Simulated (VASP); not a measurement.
These are vdW-DF-cx, VASP's PBE PAW potentials (set 64) (plane waves; VASP) values and carry that method's errors.

Input for VASP

File KPOINTS:
```
k-points along high-symmetry lines
15
Line-mode
Reciprocal
  0.000000   0.000000   0.000000 ! GAMMA
  0.500000   0.000000   0.500000 ! X

  0.500000   0.000000   0.500000 ! X
  0.625000   0.250000   0.625000 ! U

  0.375000   0.375000   0.750000 ! K
  0.000000   0.000000   0.000000 ! GAMMA

  0.000000   0.000000   0.000000 ! GAMMA
  0.500000   0.500000   0.500000 ! L

  0.500000   0.500000   0.500000 ! L
  0.500000   0.250000   0.750000 ! W

  0.500000   0.250000   0.750000 ! W
  0.500000   0.000000   0.500000 ! X
```

**INCAR**
```
# general
SYSTEM    =  Ca
PREC      =  Accurate
ENCUT     =  520   # plane-wave cut-off (eV)
LREAL     =  F   # projection in real space or not
LASPH     =  T   # aspherical one-centre terms
ICHARG    =  11   # fixed density

# electronic loop
EDIFF     =  1E-7
NELM      =  100
ALGO      =  Normal   # blocked Davidson

# smearing
ISMEAR    =  0   # Gaussian
SIGMA     =  0.05

# functional
GGA       =  CX
LUSE_VDW  =  T
AGGAC     =  0.0

# output
LWAVE     =  F
LCHARG    =  F
LORBIT    =  11   # lm-projected
```

POSCAR:
```
Ca
1
    0.0000000000     2.7381501741     2.7381501741
    2.7381501741     0.0000000000     2.7381501741
    2.7381501741     2.7381501741     0.0000000000
Ca
1
Direct
  0.0000000000   0.0000000000   0.0000000000
```

POTCAR, in this order: Ca_sv (PBE.64 set). Program: vasp_std. Read from the step before: CHGCAR.

The run wrote:

**OSZICAR**
```
       N       E                     dE             d eps       ncg     rms          rms(c)
DAV:   1     0.668383954760E+02    0.66838E+02   -0.51271E+03  1620   0.101E+03
DAV:   2     0.156087936315E+01   -0.65278E+02   -0.64990E+02  1670   0.230E+02
DAV:   3     0.298579154024E+00   -0.12623E+01   -0.12472E+01  2544   0.345E+01
DAV:   4     0.244714089983E+00   -0.53865E-01   -0.53697E-01  2455   0.499E+00
DAV:   5     0.244261205688E+00   -0.45288E-03   -0.45236E-03  2556   0.373E-01
DAV:   6     0.244254887106E+00   -0.63186E-05   -0.63182E-05  2304   0.296E-02
DAV:   7     0.244254866888E+00   -0.20218E-07   -0.20056E-07  2603   0.228E-03
   1 F= 0.24425487E+00 E0= 0.24542763E+00  d E =-.234552E-02
```

OUTCAR:
```
 val. band max:        2.0159770797   @ k =   0.5000   0.3393   0.6607

 cond. band min:       2.0334126215   @ k =   0.6250   0.2500   0.6250



 k-point     1 :       0.0000    0.0000    0.0000
  band No.  band energies     occupation
      1     -39.7926      2.00000
      2     -20.7925      2.00000
      3     -20.7925      2.00000
      4     -20.7925      2.00000
      5      -2.0354      2.00000
      6       4.4056      0.00000
      7       4.4056      0.00000
      8       4.4056      0.00000
      9       5.5004      0.00000

 k-point     2 :       0.0357    0.0000    0.0357
  band No.  band energies     occupation
      1     -39.7924      2.00000
      2     -20.7944      2.00000
      3     -20.7932      2.00000
      4     -20.7932      2.00000
      5      -2.0055      2.00000
      6       4.3730      0.00000
      7       4.4174      0.00000
      8       4.4174      0.00000
      9       5.4729      0.00000

 k-point     3 :       0.0714    0.0000    0.0714
  band No.  band energies     occupation
      1     -39.7916      2.00000
      2     -20.8001      2.00000
      3     -20.7953      2.00000
      4     -20.7953      2.00000
      5      -1.9163      2.00000
      6       4.2796      0.00000
      7       4.4530      0.00000
      8       4.4530      0.00000
      9       5.3855      0.00000

 k-point     4 :       0.1071    0.0000    0.1071
  band No.  band energies     occupation
      1     -39.7903      2.00000
      2     -20.8091      2.00000
      3     -20.7986      2.00000
      4     -20.7986      2.00000
      5      -1.7693      2.00000
      6       4.1364      0.00000
      7       4.5130      0.00000
      8       4.5130      0.00000
      9       5.2544      0.00000

 k-point     5 :       0.1429    0.0000    0.1429
  band No.  band energies     occupation
      1     -39.7887      2.00000
      2     -20.8210      2.00000
      3     -20.8031      2.00000
      4     -20.8031      2.00000
...
```

The density is held fixed in this step, so its total energy and stress have no physical meaning.

The crystal is Ca in the fcc structure, a metal. The "val. band max" and "cond. band min" in OUTCAR are therefore only levels next to the Fermi level at the sampled k-points, and their difference isn't a band gap. It was relaxed first, which changed the volume by -5 %.
